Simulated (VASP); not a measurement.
OSZICAR of a VASP run on Zn$_{36}$O$_{35}$P:

**OSZICAR**
```
       N       E                     dE             d eps       ncg     rms          rms(c)
DAV:   1    -0.318302191612E+03   -0.31830E+03   -0.47513E-05  1872   0.116E-01    0.313E-02
RMM:   2    -0.318302181405E+03    0.10206E-04   -0.61696E-05  1792   0.195E-02    0.296E-02
RMM:   3    -0.318302180003E+03    0.14023E-05   -0.11102E-05  1551   0.755E-03    0.736E-03
RMM:   4    -0.318302179402E+03    0.60153E-06   -0.27902E-06  1240   0.251E-03
   1 F= -.31830218E+03 E0= -.31828625E+03  d E =-.318534E-01  mag=     1.0000
```

Question: Which electronic solver shows in the log?

Answer: It is blocked Davidson (ALGO = Normal, or the opening steps of other solvers) and then RMM-DIIS (ALGO = Fast or VeryFast). The INCAR had ALGO = Fast.

Question: How was spin treated?

Answer: Collinear spin (ISPIN = 2): the summary line carries one mag value, 1.00 μB in the cell.

Question: Can the final energy be trusted as converged?

Answer: The calculation finished and met its thresholds. It stopped with EDIFF = 1E-6, NELM = 100 (PBE GGA, plane waves, VASP's PBE PAW potentials (set 64)).  The cell is charged, with a uniform compensating background.  The supercell is sampled at Γ alone, which is coarse: total energies, pressure and levels can be off, energies of defects by several tenths of an eV.

The cell is a supercell with a defect, built from ZnO (wurtzite): P_O, charge +2. The total moment is imposed (NUPDOWN), so this need not be the lowest spin state.
